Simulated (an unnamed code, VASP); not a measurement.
# P (blue phosphorene, 1 layer) in two plane-wave programs, part 2 of 2

Wanted: the spread between two codes on one cell, functional and k mesh. Of the first pair: The structure shown is the start of the unnamed-code relaxation below; VASP solves that cell, so the two are compared at the walk's first step.

VASP 6.6.1 and the unnamed code.

So far: Set-up; the unnamed code: relaxation, PBE; VASP: single point, PBE, start cell, pair 1.

## (3) VASP: single point, PBE, start cell, pair 1 (continued)

Level of this step: PBE; plane waves and PAW (P) (VASP).

Numbers of over 12 decimals in the logs are rounded to 6 here.

From OUTCAR (step 3):

```text
ion  position               nearest neighbor table
   1  0.667  0.333  0.464-   2 2.26   2 2.26   2 2.26
   2  0.333  0.667  0.536-   1 2.26   1 2.26   1 2.26

  LATTYP: Found a hexagonal cell.
 ALAT       =     3.2800000000
 C/A-ratio  =     5.2560975610

 Subroutine GETGRP returns: Found 12 space group operations
 (whereof 12 operations were pure point group operations)

The static configuration has the point symmetry D_3d.

 Found     19 irreducible k-points:

   k-points           NKPTS =     19   k-points in BZ     NKDIM =     19   number of bands    NBANDS=     11

   dimension x,y,z NGX =    24 NGY =   24 NGZ =  112
   dimension x,y,z NGXF=    48 NGYF=   48 NGZF=  224

   ENCUT  =  400.0 eV  29.40 Ry    5.42 a.u.   5.35  5.35 28.11*2*pi/ulx,y,z

   NELECT =      10.0000    total number of electrons

 k-points in reciprocal lattice and weights: Automatic mesh
   0.00000000  0.00000000  0.00000000       0.007
   0.08333333  0.00000000  0.00000000       0.042
   0.16666667  0.00000000  0.00000000       0.042
   0.25000000  0.00000000  0.00000000       0.042
   0.33333333  0.00000000  0.00000000       0.042
   0.41666667  0.00000000  0.00000000       0.042
   0.50000000  0.00000000  0.00000000       0.021
   0.08333333  0.08333333  0.00000000       0.042
   0.16666667  0.08333333  0.00000000       0.083
[...]
0.33333333  0.25000000  0.00000000       0.083
   0.33333333  0.33333333  0.00000000       0.014

 dipolmoment           0.000000      0.000000     -0.000000 electrons x Angstroem

 average (electrostatic) potential at core
       1 -91.5269       2 -91.5269

 E-fermi :  -2.4738

 k-point     1 :       0.0000    0.0000    0.0000
  band No.  band energies     occupation
      1     -17.5483      2.00000
      2      -9.8682      2.00000
      3      -3.8651      2.00000
      4      -3.5727      2.00000
      5      -3.5727      2.00000
      6       0.3528      0.00000
      7       0.4562      0.00000
      8       0.4562      0.00000
      9       1.9166      0.00000
     10       2.3838      0.00000
    ...

 k-point     2 :       0.0833    0.0000    0.0000
  band No.  band energies     occupation
      1     -17.4365      2.00000
      2      -9.7938      2.00000
      3      -4.4530      2.00000
      4      -3.8206      2.00000
      5      -3.8003      2.00000
      6       0.1417      0.00000
      7       0.7723      0.00000
      8       1.2037      0.00000
      9       2.0617      0.00000
     10       2.4993      0.00000
    ...

 k-point     3 :       0.1667    0.0000    0.0000
  band No.  band energies     occupation
      1     -17.1035      2.00000
      2      -9.6164      2.00000
      3      -6.0361      2.00000
      4      -4.3561      2.00000
      5      -3.6367      2.00000
      6      -0.5271      0.00000
      7       1.4091      0.00000
      8       2.1698      0.00000
      9       2.4616      0.00000
     10       2.9275      0.00000
    ...

  Total       -0.0527260     -0.0527260     -0.0767571     -0.0000000      0.0000000      0.0000000
  in kB       -0.5259205     -0.5259204     -0.7656204     -0.0000000      0.0000000      0.0000000
  external PRESSURE =      -0.6058204 kB  Pullay stress =       0.0000000 kB

  energy-cutoff  :      400.00
  volume of cell :      160.63
      direct lattice vectors                 reciprocal lattice vectors
     3.280000000  0.000000000  0.000000000     0.304878049  0.176021444  0.000000000
    -1.640000000  2.840563000  0.000000000     0.000000000  0.352042887  0.000000000
     0.000000000  0.000000000 17.240000000     0.000000000  0.000000000  0.058004640

 POSITION                                       TOTAL-FORCE (eV/Angst)
 -----------------------------------------------------------------------------------
      1.64000      0.94685      8.00000         0.000000      0.000000      0.058664
      0.00000      1.89371      9.24000        -0.000000      0.000000     -0.058664
 -----------------------------------------------------------------------------------
    total drift:                                0.000000      0.000000      0.000000

  FREE ENERGIE OF THE ION-ELECTRON SYSTEM (eV)
  ---------------------------------------------------
  free  energy   TOTEN  =       -10.7328341593 eV

  energy  without entropy=      -10.7328341582  energy(sigma->0) =      -10.73283416

 vacuum level on the upper side and lower side of the slab         2.698         2.698

 total charge
# of ion       s       p       d       tot
------------------------------------------
    1        1.096   1.354   0.000   2.450
    2        1.096   1.354   0.000   2.450
--------------------------------------------------
tot          2.192   2.708   0.000   4.900

[... 3 further parts left out ...]
```

## (4) Side by side

Known differences besides the potentials themselves: the cutoff is 420 eV in the unnamed code and 400 eV in VASP. Total energies have different zeros and are not compared.

Forces (eV/Å; atoms numbered as in POSCAR):

```
atom       unnamed x, y, z          VASP x, y, z
  P1  0.000, 0.000, -0.026   0.000, 0.000, 0.059
  P2   0.000, 0.000, 0.026  0.000, 0.000, -0.059
```

The forces differ by 49 meV/Å r.m.s., which is 144.9 % of the r.m.s. force of 0.034 eV/Å (both taken over all components). Where the cell holds vacuum, a pressure given here is an average over it and none of the material.

## (5) the unnamed code: relaxation, PBE

This run makes the geometry at which the two programs are then compared.

The structure compared here is the end of the unnamed-code relaxation.

This is the run of step 2 again, met here at its other cell.

## (6) VASP: single point, PBE, cell relaxed in part, pair 2

The same cell, functional, mesh and smearing now go to VASP, with its own data sets.

The input, INCAR:

```
SYSTEM = P
PREC = Accurate
ENCUT = 500
EDIFF = 1E-06
NELM = 120
ISMEAR = -1
SIGMA = 0.05
LREAL = .FALSE.
ALGO = Normal
GGA = PE
NBANDS = 11
LORBIT = 11
LWAVE = .FALSE.
LCHARG = .FALSE.
ISIF = 2
LDIPOL = .TRUE.
IDIPOL = 3
DIPOL = 0.5 0.5 0.5
LVHAR = .TRUE.
LASPH = .TRUE.
GGA_COMPAT = .FALSE.
EFERMI = MIDGAP
NELMDL = -8
```

The input, POSCAR:

```
P
1.0
    3.2795581482      0.0000000000      0.0000000000
   -1.6397790741      2.8401806695      0.0000000000
    0.0000000000      0.0000000000     17.2400000000
P
2
Direct
    0.6666666667      0.3333333333      0.4639814769
    0.3333333333      0.6666666667      0.5360185231
```

The input, KPOINTS:

```
Automatic mesh
0
Gamma
12 12 1
0 0 0
```

The projector-augmented-wave data sets are P (PBE family, release 64).

Run with:

```sh
> mpirun -np 1 vasp_std
```

Log:

```text
[... set-up lines as in an earlier step ...]
 entering main loop
       N       E                     dE             d eps       ncg     rms          rms(c)
DAV:   1     0.554015256886E+02    0.55402E+02   -0.32618E+03   418   0.613E+02
DAV:   2    -0.579418142567E+01   -0.61196E+02   -0.56835E+02   637   0.107E+02
DAV:   3    -0.107551897941E+02   -0.49610E+01   -0.49374E+01   591   0.379E+01
DAV:   4    -0.108273468992E+02   -0.72157E-01   -0.72137E-01   563   0.539E+00
[...]
DAV:  20    -0.107328680087E+02   -0.34158E-05   -0.69365E-08   521   0.114E-03    0.408E-03
DAV:  21    -0.107328712100E+02   -0.32012E-05   -0.13592E-07   464   0.159E-03    0.143E-03
DAV:  22    -0.107328720059E+02   -0.79591E-06   -0.19163E-08   436   0.666E-04
   1 F= -.10732872E+02 E0= -.10732872E+02  d E =-.100747E-08
```

OUTCAR, selected parts (step 6):

```text
  Total       -0.0630604     -0.0630604     -0.1192721      0.0000000      0.0000000      0.0000000
  in kB       -0.6291714     -0.6291714     -1.1900108      0.0000000      0.0000000      0.0000000
  external PRESSURE =      -0.8161179 kB  Pullay stress =       0.0000000 kB

 POSITION                                       TOTAL-FORCE (eV/Angst)
 -----------------------------------------------------------------------------------
      1.63978      0.94673      7.99904         0.000000      0.000000      0.090090
     -0.00000      1.89345      9.24096        -0.000000     -0.000000     -0.090090
 -----------------------------------------------------------------------------------
    total drift:                                0.000000     -0.000000     -0.000000

  FREE ENERGIE OF THE ION-ELECTRON SYSTEM (eV)
  ---------------------------------------------------
  free  energy   TOTEN  =       -10.7328720059 eV

  energy  without entropy=      -10.7328720049  energy(sigma->0) =      -10.73287201

[... 1 part as in an earlier step ...]

[... 2 further parts left out ...]
[key lines of the parts left out:]
E-fermi :  -2.4756
```

## (7) Comparison

What differs besides the data sets and the points named for the pairs above, as far as they apply: the cutoff is 420 eV in the unnamed code and 500 eV in VASP; the unnamed code's pressure holds a Pulay correction, VASP's none. Total energies have different zeros and are not compared.

Both answers:

```
              quantity  unnamed  VASP  difference
        pressure (GPa)    0.01  -0.08       +0.09
gap on the k mesh (eV)   1.931  1.975      -0.043
```

Forces (eV/Å; atoms numbered as in POSCAR):

```
atom       unnamed x, y, z          VASP x, y, z
  P1   0.000, 0.000, 0.003   0.000, 0.000, 0.090
  P2  0.000, 0.000, -0.003  0.000, 0.000, -0.090
```

The forces differ by 50 meV/Å r.m.s., where the r.m.s. force is 0.002 eV/Å in the unnamed code and 0.052 eV/Å in VASP: the atoms lie near their places of rest in the unnamed code, so a percentage would say little (all taken over all components). A gap on the mesh is an upper bound, since the band edges may lie between its points. Where the cell holds vacuum, a pressure given here is an average over it and none of the material.

## (8) Outcome

* r.m.s. force difference (single point, PBE, start cell, pair 1): 49 meV/Å
* r.m.s. force difference (single point, PBE, cell relaxed in part, pair 2): 50 meV/Å
* difference in gap on the k mesh (single point, PBE, cell relaxed in part, pair 2): -0.043 eV

The r.m.s. force difference is 50 meV/Å (single point, PBE, cell relaxed in part, pair 2), beyond the 12 meV/Å picked in this series as the mark of a large difference. What causes the difference of the single point, PBE, start cell, pair 1 pair stays open here. What causes the difference of the single point, PBE, cell relaxed in part, pair 2 pair stays open here. How closely two codes agree says nothing of how well the functional describes the real material.

[Lines on the potential files, build, host, timing and source positions are cut from VASP's logs without a mark.]

[Logs are printed without paths, hosts, clocks, repeated set-up lines and the standing remarks that a program may print on its own settings, such as how far it seeks lower states.]

[Hosts, paths, dates, database ids (printed as entryN), source tags and the programs' standing remarks are cut or masked in the printed files.]

[VASP runs that did not converge can be left out without a line of their own.]
